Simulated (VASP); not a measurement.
The input files of a VASP run:

POSCAR:
```
MgO
1.0
  2.9769200000   0.0000000000   0.0000000000
  0.0000000000   2.9769200000   0.0000000000
  0.0000000000   0.0000000000   4.2100000000
Mg O
2 2
Cart
  0.0000000000   0.0000000000   0.0000000000
  1.4884600000   1.4884600000   2.1050000000
  0.0000000000   0.0000000000   2.1050000000
  1.4884600000   1.4884600000   0.0000000000
```

### KPOINTS
```
Automatic mesh
0
Gamma
7 7 5
0 0 0
```

**INCAR**
```
SYSTEM = MgO
PREC = Accurate; ENCUT = 520; LREAL = .FALSE.
LASPH = .TRUE.
EDIFF = 1E-6; NELM = 100; ALGO = Normal
ISMEAR = 0; SIGMA = 0.05
GGA = PS
IBRION = 2; NSW = 60; ISIF = 3
EDIFFG = -0.02
LWAVE = .FALSE.; LCHARG = .FALSE.
```

POTCAR, in this order: Mg O (PBE.64 set). Program: vasp_std.

Question: Translate this PBEsol calculation to Quantum ESPRESSO's pw.x.

Answer: One equivalent input (not run):
```
&CONTROL
  calculation = 'vc-relax'
  pseudo_dir = './pseudo'
  outdir = './out'
  tprnfor = .true.
  tstress = .true.
  nstep = 60
  forc_conv_thr = 0.00078
/
&SYSTEM
  ibrav = 0
  nat = 4
  ntyp = 2
  ecutwfc = 84
  occupations = 'smearing'
  smearing = 'gaussian'
  degauss = 0.003675
  input_dft = 'pbesol'
/
&ELECTRONS
  conv_thr = 7.3e-08
  electron_maxstep = 100
/
&IONS
/
&CELL
/
ATOMIC_SPECIES
  Mg 24.305 Mg.upf
  O 15.999 O.upf
CELL_PARAMETERS angstrom
     2.9769200    0.0000000    0.0000000
     0.0000000    2.9769200    0.0000000
     0.0000000    0.0000000    4.2100000
ATOMIC_POSITIONS crystal
  Mg   0.0000000  0.0000000  0.0000000
  Mg   0.5000000  0.5000000  0.5000000
  O    0.0000000  0.0000000  0.5000000
  O    0.5000000  0.5000000  0.0000000
K_POINTS automatic
  7 7 5 0 0 0
```
What does not carry over: the potentials are each code's own (VASP's PAW set, PseudoDojo norm-conserving files in pw.x), so ENCUT and ecutwfc are chosen apart and not converted; conv_thr bounds pw.x's estimated SCF error, while EDIFF bounds the energy change between steps; forc_conv_thr acts on force components and is met together with etot_conv_thr.

The compound is MgO in the rock salt structure. The starting cell is a generated one that had not been relaxed at this level before; this input relaxes it.
